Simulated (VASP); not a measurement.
Calculation: revPBE GGA, VASP's PBE PAW potentials (set 64) (plane waves; VASP 6.6.1).

VASP input:

File KPOINTS:
```
k-points along high-symmetry lines
15
Line-mode
Reciprocal
  0.000000   0.000000   0.000000 ! GAMMA
  0.500000   0.000000   0.500000 ! X

  0.500000   0.000000   0.500000 ! X
  0.625000   0.250000   0.625000 ! U

  0.375000   0.375000   0.750000 ! K
  0.000000   0.000000   0.000000 ! GAMMA

  0.000000   0.000000   0.000000 ! GAMMA
  0.500000   0.500000   0.500000 ! L

  0.500000   0.500000   0.500000 ! L
  0.500000   0.250000   0.750000 ! W

  0.500000   0.250000   0.750000 ! W
  0.500000   0.000000   0.500000 ! X
```

### INCAR
```
ALGO=Normal
EDIFF=1E-7
ENCUT=520
GGA=RE
ICHARG=11
ISMEAR=0
LASPH=.True.
LCHARG=.False.
LMAXMIX=4
LORBIT=11
LREAL=.False.
LWAVE=.False.
NELM=100
PREC=Accurate
SIGMA=0.05
SYSTEM=Li2Se
```

### POSCAR
```
Li2Se
1.0
  0.0000000000   3.0377870861   3.0377870861
  3.0377870861   0.0000000000   3.0377870861
  3.0377870861   3.0377870861   0.0000000000
Li Se
2 1
Cartesian
  1.5188935430   1.5188935430   1.5188935430
  4.5566806291   4.5566806291   4.5566806291
  0.0000000000   0.0000000000   0.0000000000
```

POTCAR, in this order: Li_sv Se (PBE.64 set). Program: vasp_std. Read from the step before: CHGCAR.

The run wrote:

File OUTCAR:
```
 ion  position               nearest neighbor table
   1  0.250  0.250  0.250-   3 2.63   3 2.63   3 2.63   3 2.63
   2  0.750  0.750  0.750-   3 2.63   3 2.63   3 2.63   3 2.63
   3  0.000  0.000  0.000-   2 2.63   2 2.63   2 2.63   1 2.63   2 2.63   1 2.63   1 2.63   1 2.63
  LATTYP: Found a face centered cubic cell.
 ALAT       =     6.0755741722
 Subroutine PRICEL returns:
 Original cell was already a primitive cell.
 Subroutine GETGRP returns: Found 48 space group operations
The static configuration has the point symmetry O_h .
The dynamic configuration has the point symmetry O_h .
 Subroutine INISYM returns: Found 48 space group operations
   k-points           NKPTS =     90   k-points in BZ     NKDIM =     90   number of bands    NBANDS=     10
   number of dos      NEDOS =    301   number of ions     NIONS =      3
   total plane-waves  NPLWV =  32768
   dimension x,y,z NGX =    32 NGY =   32 NGZ =   32
   dimension x,y,z NGXF=    64 NGYF=   64 NGZF=   64
   ions per type =               2   1
   PREC   = accura    normal or accurate (medium, high low for compatibility)
   ISTART =      0    job   : 0-new  1-cont  2-samecut
   ICHARG =     11    charge: 1-file 2-atom 10-const
   ISPIN  =      1    spin polarized calculation?
   LNONCOLLINEAR =      F non collinear calculations
   LSORBIT =      F    spin-orbit coupling
   INIWAV =      1    electr: 0-lowe 1-rand  2-diag
...
```

OSZICAR:
```
       N       E                     dE             d eps       ncg     rms          rms(c)
DAV:   1     0.377212706048E+02    0.37721E+02   -0.57948E+03  1800   0.116E+03
DAV:   2    -0.412973718234E+01   -0.41851E+02   -0.39925E+02  2258   0.182E+02
DAV:   3    -0.976091514067E+01   -0.56312E+01   -0.56161E+01  3170   0.529E+01
DAV:   4    -0.100151691680E+02   -0.25425E+00   -0.25410E+00  2468   0.119E+01
DAV:   5    -0.100204819044E+02   -0.53127E-02   -0.53125E-02  2720   0.164E+00
DAV:   6    -0.100205477069E+02   -0.65802E-04   -0.65802E-04  2538   0.168E-01
DAV:   7    -0.100205491806E+02   -0.14737E-05   -0.14737E-05  2842   0.197E-02
DAV:   8    -0.100205492263E+02   -0.45709E-07   -0.45701E-07  2492   0.252E-03
   1 F= -.10020549E+02 E0= -.10020549E+02  d E =-.271423E-21
```

### OUTCAR
```
 val. band max:        0.8837602978   @ k =   0.0000   0.0000   0.0000

 cond. band min:       3.9954081076   @ k =   0.5000   0.0000   0.5000



 k-point     1 :       0.0000    0.0000    0.0000
  band No.  band energies     occupation
      1     -44.0692      2.00000
      2     -44.0493      2.00000
      3     -10.3835      2.00000
      4       0.8838      2.00000
      5       0.8838      2.00000
      6       0.8838      2.00000
      7       4.2569      0.00000
      8       6.5823      0.00000
      9       6.5823      0.00000
     10       6.5823      0.00000

 k-point     2 :       0.0357    0.0000    0.0357
  band No.  band energies     occupation
      1     -44.0691      2.00000
      2     -44.0494      2.00000
      3     -10.3784      2.00000
      4       0.8297      2.00000
      5       0.8602      2.00000
      6       0.8602      2.00000
      7       4.3247      0.00000
      8       6.5881      0.00000
      9       6.6243      0.00000
     10       6.6243      0.00000

 k-point     3 :       0.0714    0.0000    0.0714
  band No.  band energies     occupation
      1     -44.0688      2.00000
      2     -44.0496      2.00000
      3     -10.3632      2.00000
      4       0.6819      2.00000
      5       0.7925      2.00000
      6       0.7925      2.00000
      7       4.5090      0.00000
      8       6.6052      0.00000
      9       6.7471      0.00000
     10       6.7471      0.00000

 k-point     4 :       0.1071    0.0000    0.1071
  band No.  band energies     occupation
      1     -44.0684      2.00000
      2     -44.0501      2.00000
      3     -10.3387      2.00000
      4       0.4721      2.00000
      5       0.6883      2.00000
      6       0.6883      2.00000
      7       4.7623      0.00000
      8       6.6326      0.00000
      9       6.9429      0.00000
     10       6.9429      0.00000

 k-point     5 :       0.1429    0.0000    0.1429
  band No.  band energies     occupation
...
```

The density is held fixed in this step, so its total energy and stress have no physical meaning.

The compound is Li2Se in the antifluorite structure. It was relaxed first.
